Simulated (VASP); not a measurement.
VASP runs on Cr (bcc, AFM order) share one base input (PBE GGA, plane waves, VASP's PBE PAW potentials (set 64)) and change the settings named in each case.

**POSCAR**
```
Cr
5.87520
  0.5000000000   0.0000000000   0.0000000000
  0.0000000000   0.5000000000   0.0000000000
  0.0000000000   0.0000000000   0.5000000000
Cr
2
Cart
  0.0000000000   0.0000000000   0.0000000000
  0.2500000000   0.2500000000   0.2500000000
```

### KPOINTS
```
Automatic mesh
0
Gamma
11 11 11
0 0 0
```

INCAR:
```
ALGO  =  Normal
EDIFF  =  1E-6
ENCUT  =  400
GGA  =  PE
ISIF  =  2
ISMEAR  =  1
ISPIN  =  2
LASPH  =  .True.
LCHARG  =  .False.
LMAXMIX  =  4
LORBIT  =  10
LREAL  =  .False.
LWAVE  =  .False.
MAGMOM  =  1.5 -1.5
NELM  =  100
PREC  =  Accurate
SIGMA  =  0.1
SYSTEM  =  Cr
```

POTCAR, in this order: Cr_pv (PBE.64 set). Program: vasp_std.

| change | E(σ→0) (eV/atom) | pressure (GPa) | −TS (eV) | electronic steps |
|---|---|---|---|---|
| base run | -9.4974 | -12.04 | -0.0003 | 16 |
| EDIFF = 1E-2 | -9.4882 | 7.23 | 0.0007 | 8 |
| EDIFF = 1E-3 | -9.4974 | -9.18 | -0.0003 | 12 |
| EDIFF = 1E-4 | -9.4974 | -12.21 | -0.0003 | 13 |
| EDIFF = 1E-5 | -9.4974 | -12.06 | -0.0003 | 15 |
| EDIFF = 1E-8 | -9.4974 | -12.01 | -0.0003 | 19 |

The pressure needs a tighter EDIFF than the energy. At 1E-3 the energy agrees with the base run to the digits shown, while the pressure is still -9.18 GPa against -12.04 GPa. At 1E-2 the electronic steps stop too early for either, and even the sign of the pressure is wrong.

Left out are runs that ran out of time, are held back, or changed the cell or the kind of run, fixed moments of cells without a moment, rows past the twelfth, gaps on odd meshes, pressures of charged cells and columns that move by less than the noise.

The compound is Cr in the bcc, AFM order structure. The cell was not relaxed at this level. The spin order is the one that the start imposed; others were not tried in this run.
